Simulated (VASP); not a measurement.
# Ti2Ag (P6/mmm) in VASP: further runs, part 2 of 2

VASP 6.6.1. The steps go on from the part before.

**3. Relaxation of cell and atoms, PBE**

This run uses another cell than the first one, of 16.94 Å³/atom.

INCAR

```
PREC = Accurate
ENCUT = 500
EDIFF = 1E-7
ISMEAR = 0
SIGMA = 0.1
LREAL = False
LASPH = True
NELM = 120
ALGO = Normal
ISIF = 3
LWAVE = False
LCHARG = False
GGA = PE
IBRION = 2
NSW = 90
EDIFFG = -0.04
GGA_COMPAT = False
NELMIN = 4
```

KPOINTS

```
Automatic mesh
0
Gamma
  6 6 4
```

POSCAR

```
Ti2Ag
1.0
    3.8856070100      0.0000000000      0.0000000000
   -1.9428035100      3.3650343800      0.0000000000
    0.0000000000      0.0000000000      3.8865128800
Ti Ag
2 1
Direct
    0.3333333300      0.6666666700      0.5000000000
    0.6666666700      0.3333333300      0.5000000000
    0.0000000000      0.0000000000      0.0000000000
```

Potentials or basis: VASP PAW PBE potentials, release 64 (Ti_sv, Ag).

Launch:

```
cat potpaw_PBE.64/Ti_sv/POTCAR potpaw_PBE.64/Ag/POTCAR > POTCAR
mpirun -np 1 vasp_std > vasp.out
```

OUTCAR:

```text
PREC = Accurate
   ENCUT = 500
   EDIFF = 1E-7
   ISMEAR = 0
   LREAL = False
   LASPH = True
   NELM = 120
   ISIF = 3
   GGA = PE
   IBRION = 2
   NSW = 90
   EDIFFG = -0.04
   NELMIN = 4

 ion  position               nearest neighbor table
   1  0.333  0.667  0.500-   2 2.24   2 2.24   2 2.24   3 2.97   3 2.97   3 2.97   3 2.97   3 2.97
                             3 2.97
   2  0.667  0.333  0.500-   1 2.24   1 2.24   1 2.24   3 2.97   3 2.97   3 2.97   3 2.97   3 2.97
                             3 2.97
   3  0.000  0.000  0.000-   1 2.97   2 2.97   1 2.97   2 2.97   2 2.97   2 2.97   1 2.97   1 2.97
                             2 2.97   2 2.97   1 2.97   1 2.97

  LATTYP: Found a hexagonal cell.
 ALAT       =     3.8856070100
 C/A-ratio  =     1.0002331347

  Lattice vectors:

 A1 = (   3.8856070100,   0.0000000000,   0.0000000000)
 A2 = (  -1.9428035100,   3.3650343800,   0.0000000000)
 A3 = (   0.0000000000,   0.0000000000,   3.8865128800)

Analysis of symmetry for initial positions (statically):
=====================================================================
 Subroutine PRICEL returns:
 Original cell was already a primitive cell.

 Routine SETGRP: Setting up the symmetry group for a
 hexagonal supercell.

[... 156 lines left out ...]

 number of electron      34.9999993 magnetization

 Free energy of the ion-electron system (eV)
  ---------------------------------------------------
  ext. energy  EPLUGINS =         0.00000000
  ---------------------------------------------------
  free energy    TOTEN  =       -15.17508925 eV

  energy without entropy =      -15.14127725  energy(sigma->0) =      -15.15818325

------------------------ aborting loop because EDIFF is reached ----------------------------------------

  FORCE on cell =-STRESS in cart. coord.  units (eV):
  Direction    XX          YY          ZZ          XY          YZ          ZX
  --------------------------------------------------------------------------------------
  -------------------------------------------------------------------------------------
  Total        5.0941063      5.0941063     -4.3314125     -0.0000000      0.0000000      0.0000000
  in kB      160.6090801    160.6090802   -136.5625553     -0.0000002      0.0000000      0.0000000
  external PRESSURE =      61.5518683 kB  Pullay stress =       0.0000000 kB
[... 246 lines left out ...]
--------------------------------------- Ionic step        8  -------------------------------------------

 number of electron      34.9999986 magnetization

 Free energy of the ion-electron system (eV)
  ---------------------------------------------------
  ext. energy  EPLUGINS =         0.00000000
  ---------------------------------------------------
  free energy    TOTEN  =       -17.57053446 eV

  energy without entropy =      -17.54310542  energy(sigma->0) =      -17.55681994

 E-fermi :   8.6417     XC(G=0): -11.8281

 val. band max:        8.6242496203   @ k =   0.0000   0.0000   0.2500
 cond. band min:       8.6657481491   @ k =   0.0000   0.0000   0.2500
 fundamental gap:      0.0414985288
 Fermi energy:         8.6417170481

 k-point     1 :       0.0000    0.0000    0.0000
  band No.  band energies     occupation
      1     -48.2255      2.00000
      2     -48.0838      2.00000
      3     -24.6728      2.00000
      4     -24.6728      2.00000
      5     -24.2195      2.00000
      6     -24.2195      2.00000
[... 523 lines left out ...]
  FREE ENERGIE OF THE ION-ELECTRON SYSTEM (eV)
  ---------------------------------------------------
  free  energy   TOTEN  =       -17.5705344636 eV

  energy  without entropy=      -17.5431054173  energy(sigma->0) =      -17.55681994

 reached required accuracy - stopping structural energy minimisation
```

CONTCAR:

```text
Ti2Ag
   1.00000000000000
     4.6791177240564998   -0.0000000010456217    0.0000000000000000
    -2.3395588689548741    4.0522348171938436   -0.0000000000000000
     0.0000000000000000    0.0000000000000000    2.6827860326867143
  Ti              Ag
     2     1
Direct
     0.3333333300000021    0.6666666699999979    0.5000000000000000
     0.6666666699999979    0.3333333300000021    0.5000000000000000
     0.0000000000000000    0.0000000000000000    0.0000000000000000

  0.00000000E+00  0.00000000E+00  0.00000000E+00
  0.00000000E+00  0.00000000E+00  0.00000000E+00
  0.00000000E+00  0.00000000E+00  0.00000000E+00
```

Wall time 4 min (1 thread of Intel Xeon 8481C, shared host); peak memory 0.17 GiB.

What came out:

```yaml
Free_energy: -17.5705 eV
Relaxed_volume: 16.96 Å³/atom
Relaxed_cell: a = 4.679 Å, b = 4.679 Å, c = 2.683 Å, α = 90.00°, β = 90.00°, γ = 120.00°
Space_group_after_relaxing_to_0.1_Å: P6/mmm (No. 191)
Energy_gained_by_relaxing: 798.5 meV/atom
Ionic_steps: 8
Pressure_after_relaxing: -0.1 GPa
Band_gap_on_the_k_mesh: zero (an odd number of electrons rules out a gap without spin polarisation)
```

Stress tensor (GPa, compression positive):
```
-0.01  0.00  0.00
 0.00 -0.01  0.00
 0.00  0.00 -0.37
```

The path:
```
step  energy change (eV)  largest force (eV/Å)  pressure (GPa)  volume (Å³)
   1              0.0000                0.0000            6.16        50.82
   2             -0.9216                0.0000           -3.07        55.34
   3             -1.5898                0.0000          -11.49        60.51
   4             -2.2292                0.0000           -8.70        55.61
   5             -2.3657                0.0000           -3.43        52.78
   6             -2.3945                0.0000           -0.83        51.23
   7             -2.3955                0.0000           -0.20        50.91
   8             -2.3954                0.0000           -0.13        50.87
```

Final structure:
```xyz
3
Lattice="4.6791 0.0000 0.0000 -2.3396 4.0522 0.0000 0.0000 0.0000 2.6828" Properties=species:S:1:pos:R:3 pbc="T T T"
Ti    0.0000    2.7015    1.3414
Ti    2.3396    1.3507    1.3414
Ag    0.0000    0.0000    0.0000
```

Levels at points of the mesh, in eV from the Fermi level:
```
           k point  band 15  band 16  band 17  band 18  band 19  band 20
(0.00, 0.00, 0.00)    -1.20    -1.20    -1.11    -0.57     0.20     0.20
(0.50, 0.00, 0.00)    -3.82    -0.82    -0.74    -0.72    -0.25     0.28
(0.00, 0.00, 0.50)    -0.51    -0.51     0.28     0.48     1.10     1.10
(0.50, 0.00, 0.50)    -1.10    -0.88    -0.78     0.42     0.66     0.75
```

Caveat: the k points lie up to 0.59 Å⁻¹ apart in the final cell, too coarse for converged energies and pressures of a metal; a cell axis changed by over 15 % at a fixed basis, so the end point is rough.

The gap in the log of VASP goes by the Fermi energy; the results here count the filled bands.